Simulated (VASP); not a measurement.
Wanted: the native input for a VASP 6.6.1 run.

| Property | Result |
| --- | --- |
| Task | single point |
| Functional | PBE |
| Potentials or basis | VASP PAW PBE potentials, release 64 (Cm, As) |
| Cutoff | 520 eV |
| k mesh | 8 × 8 × 8 |
| Occupations | gaussian, width 0.05 eV |
| Spin | collinear spin, typed start |
| Starting moments | [7.69, 0.0] μB |
| Hubbard terms | Cm f U = 4.0 eV |
| Dipole correction | no |
| Further INCAR settings | ALGO = Normal; EDIFF = 1e-06; NBANDS = 22 |

The structure of CmAs lies in POSCAR:

```
CmAs
1.0
    3.6481182984      0.0000000000      0.0000000000
    0.0000000000      3.6481182984      0.0000000000
    0.0000000000      0.0000000000      3.6481182984
Cm As
1 1
Direct
    0.0000000000      0.0000000000      0.0000000000
    0.5000000000      0.5000000000      0.5000000000
```

The cell comes from a database or a generator and needn't be the stable form of this composition.

The input as run:

INCAR

```
SYSTEM = CmAs
PREC     = Accurate       ! precision mode
ENCUT    = 520            ! plane-wave cutoff, eV
EDIFF    = 1E-6           ! SCF threshold, eV
ISMEAR   = 0              ! smearing method
SIGMA    = 0.05           ! smearing width, eV
LREAL    = .False.        ! projectors in reciprocal space
LASPH    = .True.         ! aspherical terms in the spheres
NELM     = 150            ! most SCF steps
ALGO     = Normal         ! electronic algorithm
ISIF     = 2              ! what is computed and relaxed
LWAVE    = .False.        ! write WAVECAR
LCHARG   = .False.        ! write CHGCAR
ISPIN    = 2              ! spin polarisation
MAGMOM   = 7.69 0         ! initial moments
LORBIT   = 11             ! projections on sites
LMAXMIX  = 6              ! l up to which the mixer works
LDAU     = .True.         ! DFT+U
LDAUTYPE = 2            
LDAUL    = 3 -1           ! shell
LDAUU    = 4 0            ! U, eV
LDAUJ    = 0 0          
LDAUPRINT= 1            
GGA      = PE             ! functional
NBANDS   = 22             ! bands
```

KPOINTS

```
Automatic mesh
0
Gamma
  8 8 8
  0 0 0
```

Potentials or basis: VASP PAW PBE potentials, release 64 (Cm, As).

Run with:

```console
$ cat potpaw_PBE.64/Cm/POTCAR potpaw_PBE.64/As/POTCAR > POTCAR
$ mpirun -np 1 vasp_std > vasp.out
```

It gave:

| Quantity | Value |
| --- | --- |
| Pressure | -0.1 GPa |
| Band gap on the k mesh | none (metal or under the smearing width) |
| Net moment | 7.18 μB per cell |
| Site moments | Cm +7.00; As -0.11 μB |
| Valence electrons inside the program's atomic spheres | Cm 16.12; As 2.79 |

Caveat: the magnetic or orbital state may not be the lowest; spin-orbit coupling is left out, which moves the levels of the heavy elements; the U is typed as a test and isn't derived for this compound.

It took 2.3 min on 1 thread of AMD EPYC 7R43 64-Core Processor (Zen 3) (shared host), peak memory 0.19 GiB.
